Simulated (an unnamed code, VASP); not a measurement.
# Ga2O3 (partly crystallised Ga2O3): VASP beside the unnamed code, part 2 of 2

Aim: how closely do two programs agree when they are given the same cell, functional and k mesh? Of the first pair: The cell is taken from a series of runs on this material, whose earlier steps may have relaxed, scaled, displaced or heated it; both programs get it as it stands.

VASP 6.6.1 and the unnamed code.

So far. Step 2 (VASP: single point, PBE, pair 1): The run ends at a pressure of -2.61 GPa, with forces up to 0.087 eV/Å.

## 6. VASP: single point, PBE, start cell, pair 2

Level of this step: PBE; plane waves and PAW (Ga_d, O) (VASP).

The same cell, functional and mesh now go to VASP, with its own data sets.

INCAR

```
SYSTEM = Ga2O3
PREC = Accurate
ENCUT = 520
EDIFF = 1E-06
NELM = 120
ISMEAR = 0
SIGMA = 0.01
LREAL = Auto
ALGO = Normal
GGA = PE
NBANDS = 488
LORBIT = 11
LWAVE = .FALSE.
LCHARG = .FALSE.
ISIF = 2
LASPH = .TRUE.
GGA_COMPAT = .FALSE.
EFERMI = MIDGAP
NCORE = 2
```

POSCAR

```
Ga2O3
1.0
   10.2635000000      0.0000000000      0.0000000000
    0.0000000000     10.2635000000      0.0000000000
    0.0000000000      0.0000000000     10.2635000000
Ga O
38 57
Direct
    0.2803429629      0.3956545038      0.8485312028
    0.5376820773      0.7985092805      0.1431772787
    0.9177668437      0.9833097871      0.8088761144
    0.9659765187      0.2692941005      0.7634335266
    0.8312466508      0.9205047011      0.1305987236
    0.0741559897      0.4843377016      0.0166122668
    0.5006381839      0.3679154285      0.3883470551
    0.8744190578      0.3503093487      0.3578701223
    0.1467433137      0.5527549082      0.3826277586
    0.6922687192      0.4603790130      0.6124713792
    0.0582354947      0.7339991231      0.1006771569
    0.1936181614      0.0712427534      0.7345934623
    0.1960052614      0.3061236420      0.5034539874
    0.2816680470      0.8244555951      0.3122618990
    0.3517318653      0.5975252107      0.6121108784
    0.4805573148      0.1851610075      0.6707166171
    0.3830272324      0.1011740634      0.4128903396
    0.7333560676      0.4869001803      0.1444828762
    0.1366980075      0.0058264725      0.0326301944
    0.3577532031      0.5520241633      0.1611536026
    0.6669557169      0.3190432114      0.8971695815
    0.2297364447      0.2840746334      0.1898572612
    0.7625371462      0.1621084425      0.5439469966
    0.0195742193      0.5269742291      0.6547863789
    0.9128757247      0.2046767672      0.0570857894
    0.8553807181      0.6975398256      0.3688702684
    0.7597992887      0.7474545720      0.6349393482
    0.8455400205      0.7040190968      0.8963121742
    0.5468797194      0.6140205583      0.8802260437
    0.1236128027      0.8067813124      0.5703317582
[... 59 atom lines left out ...]
    0.9314366444      0.7966483169      0.2287523749
    0.5932479174      0.0779753495      0.5232133288
    0.6873776002      0.6035075754      0.7546548448
    0.2847858918      0.4189116773      0.0414186194
    0.6939348176      0.3305987236      0.4587616310
    0.2657280655      0.1386271740      0.0791153115
```

KPOINTS

```
Automatic mesh
0
Gamma
1 1 1
0 0 0
```

PAW data sets: Ga_d and O (PBE family, release 64).

Started as:

```
$ mpirun -np 8 vasp_gam
```

Numbers of over 12 decimals in the logs are rounded to 6 here.

The program printed:

```text
[... set-up lines as in an earlier step ...]
 entering main loop
       N       E                     dE             d eps       ncg     rms          rms(c)
DAV:   1     0.241057347382E+05    0.24106E+05   -0.29269E+05   984   0.358E+03
DAV:   2     0.580383145135E+04   -0.18302E+05   -0.17390E+05   976   0.105E+03
DAV:   3     0.298468593845E+03   -0.55054E+04   -0.51582E+04  1232   0.389E+02
DAV:   4    -0.553774425697E+03   -0.85224E+03   -0.82635E+03  1152   0.156E+02
[...]
DAV:  20    -0.551660052466E+03    0.68743E-06   -0.11384E-05   984   0.376E-02    0.230E-03
DAV:  21    -0.551660054143E+03   -0.16772E-05   -0.21528E-05  1016   0.171E-02    0.264E-03
DAV:  22    -0.551660054247E+03   -0.10432E-06   -0.23640E-06   696   0.722E-03
   1 F= -.55166005E+03 E0= -.55166005E+03  d E =0.000000E+00
```

From OUTCAR (step 6):

```text
  Total      -79.3042170    -52.1935301    -69.0093007      5.7894469      1.4554107    -10.5176385
  in kB     -117.5223329    -77.3465228   -102.2661129      8.5794846      2.1567990    -15.5862760
  external PRESSURE =     -99.0449895 kB  Pullay stress =       0.0000000 kB

 POSITION                                       TOTAL-FORCE (eV/Angst)
 -----------------------------------------------------------------------------------
      2.87730      4.06080      8.70890         0.137911      0.005329      0.345777
      5.51850      8.19550      1.46950         0.252757     -0.131971     -0.659538
      9.41950     10.09220      8.30190         0.344785      0.088966      0.091803
      9.91430      2.76390      7.83550        -0.491543      0.006625     -0.393007
      8.53150      9.44760      1.34040        -0.053869      0.282960     -0.904575
      0.76110      4.97100      0.17050         0.181370     -0.107479     -0.253590
      5.13830      3.77610      3.98580        -0.009113     -0.192891     -0.930972
      8.97460      3.59540      3.67300        -0.073845     -0.104121     -0.164575
[...]
6.49190      9.47920      4.16010         0.176785     -0.352197      0.646444
      4.15990      1.00850      9.80920        -0.100592     -0.049287     -0.011857
      3.11330      7.83370      9.16810        -0.379440     -0.126359     -0.084993
      5.74800      6.62140      4.06520         0.328349      0.139961      0.065410
      6.33730      1.56920      1.67850         0.293751      0.100656      0.080196
[...]
-----------------------------------------------------------------------------------
    total drift:                               -0.006259     -0.025075      0.022222

  FREE ENERGIE OF THE ION-ELECTRON SYSTEM (eV)
  ---------------------------------------------------
  free  energy   TOTEN  =      -551.6600542474 eV

  energy  without entropy=     -551.6600542474  energy(sigma->0) =     -551.66005425

[... 1 part as in an earlier step ...]

[... 2 further parts left out ...]
[key lines of the parts left out:]
E-fermi :   3.9470
```

The run ends at a pressure of -9.90 GPa, with forces up to 0.97 eV/Å.

## 7. Side by side

What differs besides the data sets and the points named for the pairs above, as far as they apply: the cutoff is 420 eV in the unnamed code and 520 eV in VASP (PREC = Accurate, projectors in real space). Total energies have different zeros and are not compared.

Forces on 10 of the 95 atoms, those with the largest forces and the largest differences (eV/Å; atoms numbered as in POSCAR):

| atom | unnamed code x, y, z | VASP x, y, z |
| --- | --- | --- |
| Ga5 | -0.056, 0.300, -0.924 | -0.054, 0.283, -0.905 |
| Ga7 | -0.016, -0.187, -0.932 | -0.009, -0.193, -0.931 |
| Ga13 | -0.837, -0.128, 0.474 | -0.836, -0.131, 0.474 |
| Ga15 | -0.779, 0.153, 0.335 | -0.754, 0.164, 0.340 |
| Ga18 | -0.397, -0.726, 0.369 | -0.373, -0.701, 0.339 |
| O40 | -0.780, 0.164, 0.149 | -0.733, 0.164, 0.120 |
| O45 | -0.053, -0.726, -0.376 | -0.010, -0.692, -0.391 |
| O70 | 0.167, -0.206, 0.307 | 0.128, -0.228, 0.339 |
| O91 | 0.834, 0.340, 0.023 | 0.785, 0.341, 0.034 |
| O94 | 0.709, 0.070, 0.690 | 0.686, 0.065, 0.670 |

The forces differ by 15 meV/Å r.m.s., which is 4.8 % of the r.m.s. force of 0.305 eV/Å (both taken over all components).

## 8. The unnamed code: relaxation, PBE

This run makes the geometry at which the two programs are then compared.

The structure compared here is the end of the unnamed-code relaxation.

This is the run of step 5 again, met here at its other cell.

## 9. VASP: single point, PBE, relaxed atoms in a fixed cell, pair 3

The same cell, functional and mesh now go to VASP, with its own data sets.

INCAR is that of step 6.

POSCAR

```
Ga2O3
1.0
   10.2635000000      0.0000000000      0.0000000000
    0.0000000000     10.2635000000      0.0000000000
    0.0000000000      0.0000000000     10.2635000000
Ga O
38 57
Direct
    0.3038400000      0.3980000000      0.8667400000
    0.5338600000      0.7896900000      0.1342700000
    0.9266500000      0.9745100000      0.8023300000
    0.9691200000      0.2493000000      0.7688600000
    0.8141900000      0.9176600000      0.1205000000
    0.0649900000      0.4731500000      0.0299400000
    0.4483900000      0.3780700000      0.3794800000
    0.8692800000      0.3521300000      0.3570200000
    0.1247500000      0.5596100000      0.3699400000
    0.7344600000      0.4489000000      0.6311000000
    0.0530500000      0.7480900000      0.0905400000
    0.1893700000      0.0581100000      0.7214000000
    0.1764600000      0.3094100000      0.4997800000
    0.2710700000      0.8398300000      0.3170000000
    0.3328100000      0.6030200000      0.6088200000
    0.4860200000      0.1907800000      0.6778000000
    0.3768000000      0.1089100000      0.4171200000
    0.6981100000      0.4607600000      0.1587800000
    0.1429500000      0.0207500000      0.0324500000
    0.3137800000      0.6037700000      0.1079800000
    0.6761900000      0.3036900000      0.9042500000
    0.2254900000      0.2902100000      0.1860100000
    0.7793900000      0.1490800000      0.5371000000
    0.0498200000      0.5127900000      0.7045300000
    0.8991500000      0.2021700000      0.0749000000
    0.8424000000      0.7030400000      0.3532000000
    0.7252900000      0.7535300000      0.6219100000
    0.8801600000      0.7058100000      0.8621300000
    0.5582800000      0.6016700000      0.8743900000
    0.0828600000      0.7947500000      0.5494200000
[... 59 atom lines left out ...]
    0.9151500000      0.7998800000      0.2130000000
    0.6140500000      0.0764100000      0.5208800000
    0.7115200000      0.6081100000      0.7633100000
    0.2859600000      0.4255400000      0.0521300000
    0.7402800000      0.3274300000      0.4883800000
    0.2706400000      0.1475000000      0.0782600000
```

KPOINTS is that of step 6.

Started as:

```
$ mpirun -np 8 vasp_gam
```

The program printed:

```text
[... set-up lines as in an earlier step ...]
 entering main loop
       N       E                     dE             d eps       ncg     rms          rms(c)
DAV:   1     0.243386951077E+05    0.24339E+05   -0.29117E+05   984   0.359E+03
DAV:   2     0.581585736696E+04   -0.18523E+05   -0.17625E+05   976   0.105E+03
DAV:   3     0.256044110301E+03   -0.55598E+04   -0.52288E+04  1264   0.390E+02
DAV:   4    -0.563076972602E+03   -0.81912E+03   -0.79819E+03  1136   0.156E+02
[...]
DAV:  20    -0.555158488893E+03    0.12411E-05   -0.25814E-05  1528   0.453E-02    0.477E-03
DAV:  21    -0.555158489671E+03   -0.77789E-06   -0.13986E-05  1000   0.158E-02    0.329E-03
DAV:  22    -0.555158489788E+03   -0.11720E-06   -0.37448E-06   776   0.809E-03
   1 F= -.55515849E+03 E0= -.55515849E+03  d E =0.000000E+00
```

Parts of OUTCAR (step 9):

```text
  FREE ENERGIE OF THE ION-ELECTRON SYSTEM (eV)
  ---------------------------------------------------
  free  energy   TOTEN  =      -555.1584897880 eV

  energy  without entropy=     -555.1584897880  energy(sigma->0) =     -555.15848979

[... 1 part as in an earlier step ...]

[... 1 further part left out ...]
[key lines of the parts left out:]
E-fermi :   4.0033
```

The run ends at a pressure of -2.38 GPa, with forces up to 0.087 eV/Å.

## 10. Differences

Both answers:

| quantity | unnamed code | VASP | difference |
| --- | --- | --- | --- |
| gap on the k mesh (eV) | 1.507 | 1.488 | +0.020 |

Forces on 8 of the 95 atoms, those with the largest forces and the largest differences (eV/Å; atoms numbered as in POSCAR):

| atom | unnamed code x, y, z | VASP x, y, z |
| --- | --- | --- |
| Ga3 | -0.031, -0.024, -0.003 | -0.054, -0.023, -0.003 |
| Ga30 | -0.014, -0.002, 0.030 | -0.033, -0.007, 0.080 |
| O45 | -0.002, -0.002, -0.015 | 0.039, 0.042, -0.013 |
| O57 | -0.001, 0.007, 0.013 | -0.021, 0.045, 0.026 |
| O59 | -0.007, 0.031, 0.014 | 0.009, 0.080, -0.021 |
| O60 | 0.018, 0.021, -0.024 | 0.040, 0.012, -0.037 |
| O63 | -0.002, -0.002, 0.008 | 0.028, -0.063, -0.011 |
| O91 | 0.005, -0.011, -0.009 | -0.052, 0.008, 0.016 |

The forces differ by 19 meV/Å r.m.s., which is 86.3 % of the r.m.s. force of 0.022 eV/Å (both taken over all components). A gap on the mesh is an upper bound, since the band edges may lie between its points.

## 11. Summary of results

| Quantity | Value |
| --- | --- |
| r.m.s. force difference (single point, PBE, pair 1) | 18 meV/Å |
| r.m.s. force difference (single point, PBE, start cell, pair 2) | 4.8 % of the r.m.s. force |
| r.m.s. force difference (single point, PBE, relaxed atoms in a fixed cell, pair 3) | 19 meV/Å |

What this shows: The r.m.s. force difference is 4.8 % of the r.m.s. force (single point, PBE, start cell, pair 2), beyond the 3 % picked in this series as the mark of a large difference. What causes the difference of the single point, PBE, pair 1 pair stays open here. What causes the difference of the single point, PBE, start cell, pair 2 pair stays open here. What causes the difference of the single point, PBE, relaxed atoms in a fixed cell, pair 3 pair stays open here. Pairs 1 and 3 hold one cell, so they aren't independent. Such differences can come from data sets, numerical settings and the points named under the comparisons, not from the functional's error against experiment.

[Lines on the potential files, build, host, timing and source positions are cut from VASP's logs without a mark.]

[Logs are printed without paths, hosts, clocks, repeated set-up lines and the standing remarks that a program may print on its own settings, such as how far it seeks lower states.]

[Hosts, paths, dates, database ids (printed as entryN), source tags and the programs' standing remarks are cut or masked in the printed files.]

[VASP runs that did not converge can be left out without a line of their own.]
